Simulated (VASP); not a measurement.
Given:

```
CELL_PARAMETERS angstrom
      9.65204     0.00000     0.00000
      0.00000     3.94043     0.00000
      0.00000     0.00000    24.08015
ATOMIC_POSITIONS crystal
  Ca 0.83273 0.25000 0.33695
  Ca 0.16078 0.75000 0.38117
  Ca 0.50318 0.25000 0.42942
  Ca 0.83270 0.75000 0.47459
  Ca 0.16730 0.25000 0.52541
  Ca 0.49682 0.75000 0.57058
  Ca 0.83922 0.25000 0.61883
  Ca 0.16727 0.75000 0.66305
```

Calculation: r2SCAN meta-GGA, VASP's PBE PAW potentials (set 64) (plane waves; VASP). Run with PREC = Normal, EDIFF = 1E-5, 400 eV cut-off, 3×7×1 Γ-centred mesh, first-order Methfessel-Paxton smearing of 0.10 eV, potentials Ca_sv.

Task: The ions are relaxed. Give the cell that the relaxation ends in.

Result: 
```
CELL_PARAMETERS angstrom
      9.65204     0.00000     0.00000
      0.00000     3.94043     0.00000
      0.00000     0.00000    24.08015
ATOMIC_POSITIONS crystal
  Ca 0.82713 0.25000 0.33929
  Ca 0.15764 0.75000 0.38277
  Ca 0.49768 0.25000 0.42964
  Ca 0.83176 0.75000 0.47647
  Ca 0.16824 0.25000 0.52353
  Ca 0.50232 0.75000 0.57036
  Ca 0.84236 0.25000 0.61723
  Ca 0.17287 0.75000 0.66071
```

The cell is a thin slab with vacuum, built from Ca (fcc): (211) face.
